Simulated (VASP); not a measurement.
# ScAlSi (P-6m2) in VASP: phonons with PBE

Aim: the phonons of ScAlSi with PBE.

All numbers are computed with VASP 6.6.1; they aren't measurements. Logs are shortened: lines on timing, memory, paths and dates and some standing lists are left out, and cuts for length are marked.

### Step 1. Starting point

Symmetry: P-6m2, No. 187, hexagonal system. Conventional cell: a = 4.118 Å, b = 4.118 Å, c = 3.651 Å, α = 90.00°, β = 90.00°, γ = 120.00°. Around Sc (site symmetry -6m2) lie 6 Al at 3.00 Å and 6 Si at 3.00 Å. Around Al (site symmetry -6m2) lie 3 Si at 2.38 Å. Si (site symmetry -6m2) has 3 Al at 2.38 Å as nearest neighbours.

The cell was built by a generator and needn't be a form met in nature.

### Step 2. Phonons, PBE

File INCAR:

```
ALGO = Normal
EDIFF = 1E-8
ENCUT = 520
GGA = PE
IBRION = 8
ISIF = 2
ISMEAR = 1
LASPH = True
LCHARG = False
LREAL = False
LWAVE = False
NELM = 60
NSW = 1
PREC = Accurate
SIGMA = 0.2
```

File KPOINTS:

```
k-points
0
Gamma
  4 4 4
```

File POSCAR:

```
ScAlSi
1.0
    4.1184430913      0.0000000000      0.0000000000
   -2.0592215457      3.5666763411      0.0000000000
    0.0000000000      0.0000000000      3.6513298091
Sc Al Si
1 1 1
Direct
    0.0000000000      0.0000000000      0.0000000000
    0.3333333333      0.6666666667      0.5000000000
    0.6666666667      0.3333333333      0.5000000000
```

Potentials or basis: VASP PAW PBE potentials, release 64 (Sc_sv, Al, Si).

Command:

```sh
cat potpaw_PBE.64/Sc_sv/POTCAR potpaw_PBE.64/Al/POTCAR potpaw_PBE.64/Si/POTCAR > POTCAR
mpirun -np 1 vasp_std > vasp.out
```

OUTCAR:

```text
EDIFF = 1E-8
   ENCUT = 520
   GGA = PE
   IBRION = 8
   ISIF = 2
   ISMEAR = 1
   LASPH = True
   LREAL = False
   NELM = 60
   NSW = 1
   PREC = Accurate

 ion  position               nearest neighbor table
   1  0.000  0.000  0.000-   2 3.00   3 3.00   2 3.00   3 3.00   3 3.00   3 3.00   2 3.00   2 3.00
                             3 3.00   3 3.00   2 3.00   2 3.00
   2  0.333  0.667  0.500-   3 2.38   3 2.38   3 2.38   1 3.00   1 3.00   1 3.00   1 3.00   1 3.00
                             1 3.00
   3  0.667  0.333  0.500-   2 2.38   2 2.38   2 2.38   1 3.00   1 3.00   1 3.00   1 3.00   1 3.00
                             1 3.00

  LATTYP: Found a hexagonal cell.
 ALAT       =     4.1184430913
 C/A-ratio  =     0.8865801295

  Lattice vectors:

 A1 = (   4.1184430913,   0.0000000000,   0.0000000000)
 A2 = (  -2.0592215457,   3.5666763411,   0.0000000000)
 A3 = (   0.0000000000,   0.0000000000,   3.6513298091)

Analysis of symmetry for initial positions (statically):
=====================================================================
 Subroutine PRICEL returns:
 Original cell was already a primitive cell.

 Routine SETGRP: Setting up the symmetry group for a
 hexagonal supercell.

 Subroutine GETGRP returns: Found 12 space group operations
 (whereof 12 operations were pure point group operations)
 out of a pool of 24 trial point group operations.

The static configuration has the point symmetry D_3h.

Analysis of symmetry for dynamics (positions and initial velocities):
=====================================================================
 Subroutine PRICEL returns:
 Original cell was already a primitive cell.

 Routine SETGRP: Setting up the symmetry group for a
 hexagonal supercell.

 Subroutine GETGRP returns: Found 12 space group operations
 (whereof 12 operations were pure point group operations)
 out of a pool of 24 trial point group operations.

The dynamic configuration has the point symmetry D_3h.

 Subroutine INISYM returns: Found 12 space group operations
 (whereof 12 operations are pure point group operations),
 and found     1 'primitive' translations

----------------------------------------------------------------------------------------

                                     Primitive cell

  volume of cell :      53.6349

  direct lattice vectors                    reciprocal lattice vectors
     4.118443091  0.000000000  0.000000000     0.242810202  0.140186536  0.000000000
    -2.059221546  3.566676341  0.000000000     0.000000000  0.280373071  0.000000000
     0.000000000  0.000000000  3.651329809     0.000000000  0.000000000  0.273872822

  length of vectors
     4.118443091  4.118443091  3.651329809     0.280373071  0.280373071  0.273872822

  position of ions in fractional coordinates (direct lattice)
     0.000000000  0.000000000  0.000000000
     0.333333333  0.666666667  0.500000000
     0.666666667  0.333333333  0.500000000

  ion indices of the primitive-cell ions
   primitive index   ion index
                 1           1
                 2           2
                 3           3

----------------------------------------------------------------------------------------

 KPOINTS: k-points

Automatic generation of k-mesh.
 Grid dimensions read from file:
 generate k-points for:    4    4    4
[... 97 lines left out ...]
  ext. energy  EPLUGINS =         0.00000000
  ---------------------------------------------------
  free energy    TOTEN  =       -16.76915798 eV

  energy without entropy =      -16.76899974  energy(sigma->0) =      -16.76910524

 E-fermi :   7.0524     XC(G=0): -10.4106

 val. band max:        7.0333860302   @ k =   0.2500   0.2500   0.0000
 cond. band min:       7.2490433282   @ k =   0.5000  -0.0000   0.2500
 fundamental gap:      0.2156572980
 Fermi energy:         7.0524213991

 k-point     1 :       0.0000    0.0000    0.0000
  band No.  band energies     occupation
      1     -42.6785      2.00000
      2     -21.3292      2.00000
      3     -21.3292      2.00000
      4     -21.2841      2.00000
      5      -4.0359      2.00000
      6       4.4429      2.00000
      7       4.4429      2.00000
      8       6.1869      2.00000
      9       6.5898      2.00512
     10       7.3887     -0.03874
     11       8.4128     -0.00000
     12       8.4128     -0.00000
     13       8.8253     -0.00000
[... 164 lines left out ...]
      2     -21.3603      2.00000
      3     -21.3463      2.00000
      4     -21.3344      2.00000
      5      -1.4006      2.00000
      6       1.3254      2.00000
      7       3.1421      2.00000
      8       3.2811      2.00000
      9       4.9753      2.00000
     10       8.5117     -0.00000
     11       8.5748     -0.00000
     12       9.2273     -0.00000
     13      10.0699     -0.00000

------------------------ aborting loop because EDIFF is reached ----------------------------------------

  FORCE on cell =-STRESS in cart. coord.  units (eV):
  Direction    XX          YY          ZZ          XY          YZ          ZX
  --------------------------------------------------------------------------------------
  -------------------------------------------------------------------------------------
  Total       -0.0356340     -0.0356340      0.0808747      0.0000000      0.0000000      0.0000000
  in kB       -1.0644553     -1.0644553      2.4158813      0.0000000      0.0000000      0.0000000
  external PRESSURE =       0.0956569 kB  Pullay stress =       0.0000000 kB

 VOLUME and BASIS-vectors are now :
 -----------------------------------------------------------------------------
  energy-cutoff  :      520.00
  volume of cell :       53.63
      direct lattice vectors                 reciprocal lattice vectors
     4.118443091  0.000000000  0.000000000     0.242810202  0.140186536  0.000000000
    -2.059221546  3.566676341  0.000000000     0.000000000  0.280373071  0.000000000
     0.000000000  0.000000000  3.651329809     0.000000000  0.000000000  0.273872822

 POSITION                                       TOTAL-FORCE (eV/Angst)
 -----------------------------------------------------------------------------------
      0.00000      0.00000      0.00000        -0.000000      0.000000      0.000000
     -0.00000      2.37778      1.82566         0.000000      0.000000      0.000000
      2.05922      1.18889      1.82566        -0.000000      0.000000      0.000000
 -----------------------------------------------------------------------------------
    total drift:                               -0.000000      0.000000      0.000000

  FREE ENERGIE OF THE ION-ELECTRON SYSTEM (eV)
  ---------------------------------------------------
  free  energy   TOTEN  =       -16.7691579841 eV

  energy  without entropy=      -16.7689997370  energy(sigma->0) =      -16.76910524

[... ionic steps 2 to 9 ...]

--------------------------------------- Ionic step       10  -------------------------------------------

------------------------ aborting loop because EDIFF is reached ----------------------------------------

[... ionic steps 11 to 11 ...]

--------------------------------------- Ionic step       12  -------------------------------------------

 Free energy of the ion-electron system (eV)
  ---------------------------------------------------
  ---------------------------------------------------
  free energy    TOTEN  =        -0.01822307 eV

  energy without entropy =       -0.01822307

------------------------ aborting loop because EDIFF is reached ----------------------------------------

 INTERNAL STRAIN TENSOR  FOR ION    3  DIRECTION 3   (eV/Angst):
 -----------------------------------------------------------------------------
     0.00092  0.00000  0.00000
    -0.00000  0.00092  0.00000
     0.00000  0.00000 -0.00249

 INTERNAL STRAIN TENSOR FOR ION    3 for displacements in x,y,z  (eV/Angst):
          X           Y           Z          XY          YZ          ZX
  --------------------------------------------------------------------------------
  x    -0.00000     0.00000    -0.00000    11.43511     0.00000     0.00000
  y    11.43511   -11.43511    -0.00000     0.00000     0.00000     0.00000
  z     0.00000     0.00000     0.00000     0.00000     0.00000    -0.00000

 SECOND DERIVATIVES (NOT SYMMETRIZED)
 ------------------------------------
               1X          1Y          1Z          2X          2Y          2Z          3X          3Y          3Z
  1X    -5.745141    0.000000    0.000000    3.132563   -0.000000    0.000000    2.612578   -0.000000    0.000000
  1Y     0.000000   -5.745141    0.000000   -0.000000    3.132563    0.000000   -0.000000    2.612578    0.000000
  1Z     0.000000    0.000000   -5.659230    0.000000    0.000000    3.128083    0.000000   -0.000000    2.531147
  2X     3.134312   -0.000000    0.000000  -12.806452    0.000000    0.000000    9.672139   -0.000000    0.000000
  2Y    -0.000000    3.134312    0.000000    0.000000  -12.806452    0.000000   -0.000000    9.672139    0.000000
  2Z    -0.000000    0.000000    3.125926   -0.000000    0.000000   -2.333991    0.000000   -0.000000   -0.791935
  3X     2.604971   -0.000000    0.000000    9.674970   -0.000000    0.000000  -12.279941    0.000000    0.000000
  3Y    -0.000000    2.604971    0.000000   -0.000000    9.674970    0.000000    0.000000  -12.279941    0.000000
  3Z     0.000000    0.000000    2.542561   -0.000000    0.000000   -0.799227   -0.000000   -0.000000   -1.743334

 Eigenvectors and eigenvalues of the dynamical matrix
 ----------------------------------------------------

   1 f  =   14.054211 THz    88.305210 2PiTHz  468.798007 cm-1    58.123519 meV
             X         Y         Z           dx          dy          dz
      0.000000  0.000000  0.000000     0.016743   -0.014762    0.000000
     -0.000000  2.377784  1.825665    -0.546054    0.481435   -0.000000
      2.059222  1.188892  1.825665     0.513991   -0.453166    0.000000
[... 43 lines left out ...]
   9 f/i=    0.003041 THz     0.019104 2PiTHz    0.101422 cm-1     0.012575 meV
             X         Y         Z           dx          dy          dz
      0.000000  0.000000  0.000000    -0.000000    0.000000   -0.670720
     -0.000000  2.377784  1.825665    -0.000000    0.000000   -0.519179
      2.059222  1.188892  1.825665    -0.000000    0.000000   -0.529705

--------------------------------------------------------------------------------------------------------

 ELASTIC MODULI CONTR FROM IONIC RELAXATION (kBar)
 Direction    XX          YY          ZZ          XY          YZ          ZX
 --------------------------------------------------------------------------------
 XX        -319.8809    319.8809      0.0000      0.0000     -0.0000     -0.0000
 YY         319.8809   -319.8809     -0.0000      0.0000      0.0000      0.0000
 ZZ           0.0000     -0.0000     -0.0000      0.0000     -0.0000      0.0000
 XY           0.0000      0.0000      0.0000   -319.8809      0.0000     -0.0000
 YZ          -0.0000      0.0000     -0.0000      0.0000     -0.0000      0.0000
 ZX          -0.0000      0.0000      0.0000     -0.0000      0.0000     -0.0000
 --------------------------------------------------------------------------------
```

It took 96 s on 1 thread of Intel Xeon 6975P-C (Granite Rapids), shared host; peak memory 0.24 GiB.

What came out:

```yaml
Highest_phonon_frequency_at_Γ_LO-TO_splitting_left_out: 469 cm⁻¹
```

Phonon frequencies in cm⁻¹ (negative: imaginary):
```csv
q point,frequencies
"(0.000, 0.000, 0.000)",0 0 0 109 251 251 251 469 469
```

Caveat: the k mesh is coarse (spacing up to 0.44 Å⁻¹), so the values aren't converged.
